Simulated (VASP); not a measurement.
A cell of CeH₂ (space group Fm-3m) near equilibrium:

```xyz
3
Lattice="0.0000 2.7412 2.7412 2.7412 0.0000 2.7412 2.7412 2.7412 0.0000" Properties=species:S:1:pos:R:3 pbc="T T T"
Ce     0.0000     0.0000     0.0000
H      4.1118     4.1118     4.1118
H      1.3706     1.3706     1.3706
```

Computed with r2SCAN meta-GGA, VASP's PBE PAW potentials (set 64) (plane waves; VASP 6.6.1).

The run has a spin-polarised start.

```json
[
 {"run": "as it is", "ΔE (meV/atom)": "0.0", "σxx": "-0.16", "σyy": "-0.16", "σzz": "-0.16", "largest shear component, with its sign (GPa)": "0.00", "largest force (eV/Å)": "0.000", "moment (μB)": "1.06"},
 {"run": "after one change", "ΔE (meV/atom)": "1.6", "σxx": "1.15", "σyy": "0.71", "σzz": "1.15", "largest shear component, with its sign (GPa)": "0.00", "largest force (eV/Å)": "0.000", "moment (μB)": "0.99"}
]
```
Stress is in GPa, positive when the cell is compressed.

**Question.** Which change was made?
(A) isotropic strain of -1.0 %
(B) biaxial strain of -1.0 % in the xz plane
(C) isotropic strain of +2.0 %
(D) atom 1 (Ce) moved by 0.200 Å along x

**Answer.** B, biaxial strain of -1.0 % in the xz plane

The structure comes from a computed database's CeH2 entry (Fm-3m); how it stands against other phases isn't given here. The spin order is the one that the start imposed; others were not tried in this run.
